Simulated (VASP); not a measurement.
Computed with PBE GGA, VASP's PBE PAW potentials (set 64) (plane waves; VASP).

The input files of a VASP run:

### KPOINTS
```
Automatic mesh
0
Gamma
7 7 1
0 0 0
```

### POSCAR
```
Li(111) slab
1
    4.8494829235    -0.0000000000     0.0000000000
   -2.4247419530     4.1997760819     0.0000000000
   -0.0000000000     0.0000000000    28.5968155091
Li
14
Direct
  0.6666670000   0.3333330000   0.2749980000
  0.3333330000   0.6666670000   0.3096140000
  0.0000000000   0.0000000000   0.3442300000
  0.6666670000   0.3333330000   0.3788450000
  0.3333330000   0.6666670000   0.4134610000
  0.0000000000   0.0000000000   0.4480770000
  0.6666670000   0.3333330000   0.4826920000
  0.3333330000   0.6666670000   0.5173080000
  0.0000000000   0.0000000000   0.5519230000
  0.6666670000   0.3333330000   0.5865390000
  0.3333330000   0.6666670000   0.6211550000
  0.0000000000   0.0000000000   0.6557700000
  0.6666670000   0.3333330000   0.6903860000
  0.3333330000   0.6666670000   0.7250020000
```

INCAR:
```
! general
SYSTEM  =  Li(111) slab
PREC    =  Normal
ENCUT   =  450
LREAL   =  F
LASPH   =  T

! electronic loop
EDIFF   =  1E-5
NELM    =  100
NELMIN  =  4
ALGO    =  Normal

! smearing
ISMEAR  =  1
SIGMA   =  0.1

! functional
GGA     =  PE

! ions
IBRION  =  2
NSW     =  50
ISIF    =  2
EDIFFG  =  -0.03

! output
LWAVE   =  T
LCHARG  =  F

! other
LDIPOL  =  T
IDIPOL  =  3
DIPOL   =  0.5 0.5 0.5
```

POTCAR, in this order: Li_sv (PBE.64 set). Program: vasp_std.

The run wrote:

OUTCAR:
```
 ion  position               nearest neighbor table
   1  0.667  0.333  0.275-
   2  0.333  0.667  0.310-
   3  0.000  0.000  0.344-
   4  0.667  0.333  0.379-
   5  0.333  0.667  0.413-
   6  0.000  0.000  0.448-
   7  0.667  0.333  0.483-
   8  0.333  0.667  0.517-
   9  0.000  0.000  0.552-
  10  0.667  0.333  0.587-
  11  0.333  0.667  0.621-
  12  0.000  0.000  0.656-
  13  0.667  0.333  0.690-
  14  0.333  0.667  0.725-
  LATTYP: Found a hexagonal cell.
 ALAT       =     4.8494829235
 C/A-ratio  =     5.8968793086
 Subroutine PRICEL returns:
 Original cell was already a primitive cell.
 Subroutine GETGRP returns: Found 12 space group operations
The static configuration has the point symmetry D_3d.
The dynamic configuration has the point symmetry D_3d.
 Subroutine INISYM returns: Found 12 space group operations
 Subroutine IBZKPT returns following result:
 Found      8 irreducible k-points:

 Following reciprocal coordinates:
            Coordinates               Weight
  0.000000  0.000000  0.000000      1.000000
  0.142857 -0.000000  0.000000      6.000000
  0.285714  0.000000  0.000000      6.000000
  0.428571  0.000000  0.000000      6.000000
  0.142857  0.142857  0.000000      6.000000
  0.285714  0.142857  0.000000     12.000000
  0.428571  0.142857  0.000000      6.000000
  0.285714  0.285714  0.000000      6.000000
   k-points           NKPTS =      8   k-points in BZ     NKDIM =      8   number of bands    NBANDS=     29
   number of dos      NEDOS =    301   number of ions     NIONS =     14
   total plane-waves  NPLWV = 117600
...
```

### OSZICAR
```
       N       E                     dE             d eps       ncg     rms          rms(c)
DAV:   1     0.196513038355E+03    0.19651E+03   -0.20227E+04   584   0.117E+03
DAV:   2     0.346643117679E+02   -0.16185E+03   -0.15688E+03   537   0.295E+02
DAV:   3    -0.656900781082E+01   -0.41233E+02   -0.40431E+02   907   0.865E+01
DAV:   4    -0.235794026722E+02   -0.17010E+02   -0.16898E+02   912   0.783E+01
DAV:   5    -0.273214452503E+02   -0.37420E+01   -0.37401E+01   808   0.340E+01    0.342E+00
DAV:   6    -0.261340979567E+02    0.11873E+01   -0.16302E+01   670   0.181E+01    0.265E+00
DAV:   7    -0.254468372138E+02    0.68726E+00   -0.71806E+00   704   0.752E+00    0.945E-01
DAV:   8    -0.252828428002E+02    0.16399E+00   -0.11749E+00   710   0.274E+00    0.720E-01
DAV:   9    -0.252540479204E+02    0.28795E-01   -0.21497E-01   618   0.115E+00    0.395E-01
DAV:  10    -0.252061233328E+02    0.47925E-01   -0.14932E-01   652   0.755E-01    0.191E-01
DAV:  11    -0.252104304684E+02   -0.43071E-02   -0.11015E-02   713   0.359E-01    0.118E-01
DAV:  12    -0.252108592308E+02   -0.42876E-03   -0.37569E-03   572   0.180E-01    0.476E-02
DAV:  13    -0.252115175247E+02   -0.65829E-03   -0.17085E-03   768   0.941E-02    0.513E-02
DAV:  14    -0.252136599441E+02   -0.21424E-02   -0.86321E-04   526   0.969E-02    0.237E-02
DAV:  15    -0.252138801266E+02   -0.22018E-03   -0.19600E-04   559   0.378E-02    0.133E-02
DAV:  16    -0.252142093920E+02   -0.32927E-03   -0.25745E-04   470   0.331E-02    0.103E-02
DAV:  17    -0.252142495922E+02   -0.40200E-04   -0.42582E-05   423   0.163E-02    0.551E-03
DAV:  18    -0.252143604287E+02   -0.11084E-03   -0.30802E-05   418   0.136E-02    0.529E-03
DAV:  19    -0.252144107433E+02   -0.50315E-04   -0.23824E-05   389   0.112E-02    0.339E-03
DAV:  20    -0.252144717836E+02   -0.61040E-04   -0.85271E-06   340   0.808E-03    0.168E-03
DAV:  21    -0.252144833362E+02   -0.11553E-04   -0.15088E-06   355   0.421E-03    0.117E-03
DAV:  22    -0.252144877092E+02   -0.43729E-05   -0.57740E-07   301   0.306E-03
   1 F= -.25214488E+02 E0= -.25213932E+02  d E =-.252145E+02
       N       E                     dE             d eps       ncg     rms          rms(c)
DAV:   1    -0.252172429988E+02   -0.27597E-02   -0.92627E-01   464   0.655E+00    0.495E-02
DAV:   2    -0.252185663244E+02   -0.13233E-02   -0.13223E-02   543   0.711E-01    0.105E-02
DAV:   3    -0.252186721052E+02   -0.10578E-03   -0.10226E-03   790   0.140E-01    0.130E-02
DAV:   4    -0.252186668061E+02    0.52991E-05   -0.89269E-05   488   0.360E-02
   2 F= -.25218667E+02 E0= -.25218192E+02  d E =-.417910E-02
       N       E                     dE             d eps       ncg     rms          rms(c)
DAV:   1    -0.252161803660E+02    0.24917E-02   -0.83133E+00   464   0.196E+01    0.155E-01
DAV:   2    -0.252286748048E+02   -0.12494E-01   -0.12580E-01   528   0.216E+00    0.316E-02
DAV:   3    -0.252299118438E+02   -0.12370E-02   -0.11954E-02   833   0.468E-01    0.494E-02
DAV:   4    -0.252298760794E+02    0.35764E-04   -0.59193E-04   698   0.930E-02    0.386E-02
DAV:   5    -0.252298734292E+02    0.26502E-05   -0.50064E-05   600   0.242E-02
   3 F= -.25229873E+02 E0= -.25229640E+02  d E =-.153857E-01
       N       E                     dE             d eps       ncg     rms          rms(c)
DAV:   1    -0.251815087000E+02    0.48367E-01   -0.32982E+01   464   0.392E+01    0.379E-01
DAV:   2    -0.252402948898E+02   -0.58786E-01   -0.59899E-01   560   0.444E+00    0.758E-02
DAV:   3    -0.252470254996E+02   -0.67306E-02   -0.63803E-02   827   0.107E+00    0.124E-01
DAV:   4    -0.252469516290E+02    0.73871E-04   -0.16186E-03   718   0.194E-01    0.111E-01
DAV:   5    -0.252468999146E+02    0.51714E-04   -0.15050E-04   734   0.471E-02    0.101E-01
DAV:   6    -0.252467866879E+02    0.11323E-03   -0.43454E-04   736   0.130E-01    0.190E-02
DAV:   7    -0.252468256716E+02   -0.38984E-04   -0.20380E-04   782   0.607E-02    0.324E-02
DAV:   8    -0.252468135944E+02    0.12077E-04   -0.26923E-05   472   0.274E-02    0.232E-02
DAV:   9    -0.252468089594E+02    0.46350E-05   -0.34167E-05   447   0.306E-02
   4 F= -.25246809E+02 E0= -.25246913E+02  d E =-.323213E-01
       N       E                     dE             d eps       ncg     rms          rms(c)
DAV:   1    -0.248603705837E+02    0.38644E+00   -0.12730E+02   464   0.775E+01    0.114E+00
DAV:   2    -0.252246341081E+02   -0.36426E+00   -0.38363E+00   592   0.973E+00    0.374E-01
DAV:   3    -0.252610314349E+02   -0.36397E-01   -0.34541E-01   787   0.286E+00    0.344E-01
DAV:   4    -0.252619497795E+02   -0.91834E-03   -0.22511E-02   771   0.693E-01    0.340E-01
DAV:   5    -0.252604355074E+02    0.15143E-02   -0.15033E-03   781   0.226E-01    0.226E-01
DAV:   6    -0.252598284349E+02    0.60707E-03   -0.45148E-03   859   0.302E-01    0.898E-02
DAV:   7    -0.252600303307E+02   -0.20190E-03   -0.13660E-03   790   0.154E-01    0.147E-01
DAV:   8    -0.252598832573E+02    0.14707E-03   -0.27566E-04   679   0.719E-02    0.126E-01
DAV:   9    -0.252598258564E+02    0.57401E-04   -0.17181E-05   390   0.224E-02    0.122E-01
DAV:  10    -0.252597888823E+02    0.36974E-04   -0.10090E-04   497   0.989E-02    0.717E-02
DAV:  11    -0.252598154414E+02   -0.26559E-04   -0.30964E-04   763   0.813E-02    0.262E-02
DAV:  12    -0.252598251336E+02   -0.96922E-05   -0.13519E-04   780   0.435E-02    0.544E-02
DAV:  13    -0.252598146239E+02    0.10510E-04   -0.28260E-05   471   0.208E-02    0.546E-02
DAV:  14    -0.252598054700E+02    0.91539E-05   -0.17169E-06   252   0.830E-03
   5 F= -.25259805E+02 E0= -.25260360E+02  d E =-.453178E-01
       N       E                     dE             d eps       ncg     rms          rms(c)
DAV:   1    -0.252469281189E+02    0.12887E-01   -0.11093E+01   464   0.241E+01    0.179E-01
DAV:   2    -0.252638838053E+02   -0.16956E-01   -0.17069E-01   480   0.267E+00    0.372E-02
DAV:   3    -0.252654654364E+02   -0.15816E-02   -0.15198E-02   920   0.589E-01    0.535E-02
DAV:   4    -0.252654459372E+02    0.19499E-04   -0.24488E-04   708   0.743E-02    0.414E-02
DAV:   5    -0.252654402252E+02    0.57121E-05   -0.45036E-05   445   0.226E-02
   6 F= -.25265440E+02 E0= -.25265913E+02  d E =-.563476E-02
       N       E                     dE             d eps       ncg     rms          rms(c)
DAV:   1    -0.252494732718E+02    0.15973E-01   -0.11201E+01   464   0.242E+01    0.184E-01
DAV:   2    -0.252665213751E+02   -0.17048E-01   -0.17240E-01   480   0.269E+00    0.395E-02
DAV:   3    -0.252681321081E+02   -0.16107E-02   -0.15282E-02   920   0.589E-01    0.462E-02
DAV:   4    -0.252681259742E+02    0.61339E-05   -0.31339E-04   690   0.807E-02    0.341E-02
DAV:   5    -0.252681175860E+02    0.83882E-05   -0.52159E-05   514   0.259E-02
   7 F= -.25268118E+02 E0= -.25268557E+02  d E =-.831212E-02
       N       E                     dE             d eps       ncg     rms          rms(c)
DAV:   1    -0.252668109024E+02    0.13151E-02   -0.94773E-01   464   0.703E+00    0.495E-02
DAV:   2    -0.252681978490E+02   -0.13869E-02   -0.13932E-02   485   0.776E-01    0.139E-02
DAV:   3    -0.252683042528E+02   -0.10640E-03   -0.99827E-04   827   0.155E-01    0.117E-02
DAV:   4    -0.252683065043E+02   -0.22515E-05   -0.50315E-05   495   0.331E-02
   8 F= -.25268307E+02 E0= -.25268767E+02  d E =-.850103E-02
```

**OUTCAR**
```
------------------------ aborting loop because EDIFF is reached ----------------------------------------
  FORCE on cell =-STRESS in cart. coord.  units (eV):
  Direction    XX          YY          ZZ          XY          YZ          ZX
  --------------------------------------------------------------------------------------
  Total       -2.9002466     -2.9002476     -2.1439118      0.0000003      0.0000000      0.0000000
  in kB       -7.9782249     -7.9782274     -5.8976398      0.0000009      0.0000000      0.0000000
  external PRESSURE =      -7.2846974 kB  Pullay stress =       0.0000000 kB
  volume of cell :      582.42
      direct lattice vectors                 reciprocal lattice vectors
     4.849482924  0.000000000  0.000000000     0.206207552  0.119053990  0.000000000
    -2.424741953  4.199776082  0.000000000     0.000000000  0.238107933  0.000000000
     0.000000000  0.000000000 28.596815509     0.000000000  0.000000000  0.034968929
 POSITION                                       TOTAL-FORCE (eV/Angst)
 -----------------------------------------------------------------------------------
      2.42474      1.39992      7.79566        -0.000000      0.000000     -0.009020
     -0.00000      2.79985      9.02650        -0.000000      0.000000     -0.003709
      2.42474      4.19978      9.69076        -0.000000     -0.000000      0.026414
      2.42474      1.39992     10.75862        -0.000000     -0.000000      0.007041
     -0.00000      2.79985     11.91685        -0.000000      0.000000      0.003335
      4.84948      0.00000     12.77891        -0.000000     -0.000000      0.001033
      2.42474      1.39992     13.76546        -0.000000      0.000000     -0.028325
     -0.00000      2.79985     14.83135         0.000000      0.000000      0.028325
      4.84948      0.00000     15.81790        -0.000000      0.000000     -0.001033
      2.42474      1.39992     16.67996         0.000000     -0.000000     -0.003335
     -0.00000      2.79985     17.83820         0.000000      0.000000     -0.007041
      4.84948      0.00000     18.90605        -0.000000      0.000000     -0.026414
      2.42474      1.39992     19.57031         0.000000     -0.000000      0.003709
     -0.00000      2.79985     20.80115        -0.000000     -0.000000      0.009020
 -----------------------------------------------------------------------------------
    total drift:                                0.000000      0.000000      0.000000
  FREE ENERGIE OF THE ION-ELECTRON SYSTEM (eV)
  ---------------------------------------------------
  free  energy   TOTEN  =       -25.2683065043 eV

  energy  without entropy=      -25.2696889543  energy(sigma->0) =      -25.26876732

 reached required accuracy - stopping structural energy minimisation
```
(Selected blocks of OUTCAR.)

File CONTCAR:
```
Li(111) slab
   1.00000000000000
     4.8494829235000001    0.0000000000000000    0.0000000000000000
    -2.4247419529999998    4.1997760818999996    0.0000000000000000
     0.0000000000000000    0.0000000000000000   28.5968155091000007
  Li
    14
Direct
     0.6666669999999968    0.3333330000000032    0.2726059467338502
     0.3333330000000032    0.6666669999999968    0.3156471291566560
     1.0000000000000000    1.0000000000000000    0.3388756034094672
     0.6666669999999968    0.3333330000000032    0.3762173083586375
     0.3333330000000032    0.6666669999999968    0.4167196241748729
     1.0000000000000000    0.0000000000000000    0.4468648841878525
     0.6666669999999968    0.3333330000000032    0.4813634580786760
     0.3333330000000032    0.6666669999999968    0.5186365419213241
     1.0000000000000000    0.0000000000000000    0.5531351158121475
     0.6666669999999968    0.3333330000000032    0.5832803758251270
     0.3333330000000032    0.6666669999999968    0.6237826916413625
     1.0000000000000000    0.0000000000000000    0.6611243965905328
     0.6666669999999968    0.3333330000000032    0.6843528708433440
     0.3333330000000032    0.6666669999999968    0.7273940532661497
```

### OUTCAR
```
 val. band max:       -1.0520300750   @ k =   0.0000   0.0000   0.0000

 cond. band min:      -1.0249703683   @ k =   0.2857   0.1429   0.0000


 Fermi energy:        -1.0445819654

 k-point     1 :       0.0000    0.0000    0.0000
  band No.  band energies     occupation
      1     -48.6837      2.00000
      2     -48.6836      2.00000
      3     -47.8855      2.00000
      4     -47.8855      2.00000
      5     -47.6883      2.00000
      6     -47.6883      2.00000
      7     -47.6186      2.00000
      8     -47.6182      2.00000
      9     -47.5761      2.00000
     10     -47.5724      2.00000
     11     -47.5408      2.00000
     12     -47.5338      2.00000
     13     -47.5327      2.00000
     14     -47.5292      2.00000
     15      -4.4701      2.00000
     16      -4.1624      2.00000
     17      -3.5992      2.00000
     18      -2.8282      2.00000
     19      -2.0198      2.00000
     20      -1.0520      1.12568
     21      -0.1114     -0.00000
     22       0.7458     -0.00000
     23       1.3932      0.00000
     24       1.3933      0.00000
     25       1.4164      0.00000
     26       1.4766      0.00000
     27       1.4767      0.00000
     28       1.7408      0.00000
     29       1.7409      0.00000

 k-point     2 :       0.1429   -0.0000    0.0000
  band No.  band energies     occupation
      1     -48.6836      2.00000
      2     -48.6836      2.00000
      3     -47.8855      2.00000
      4     -47.8855      2.00000
      5     -47.6884      2.00000
      6     -47.6884      2.00000
      7     -47.6183      2.00000
      8     -47.6179      2.00000
      9     -47.5761      2.00000
     10     -47.5725      2.00000
     11     -47.5406      2.00000
     12     -47.5340      2.00000
     13     -47.5327      2.00000
     14     -47.5297      2.00000
     15      -4.3413      2.00000
     16      -4.0324      2.00000
     17      -3.4705      2.00000
     18      -2.6973      2.00000
     19      -1.8861      2.00000
...
```

At this cut-off the stress carries a Pulay error, which pulls relaxed volumes low.

The cell is a thin slab with vacuum, built from Li (bcc): (111) face.
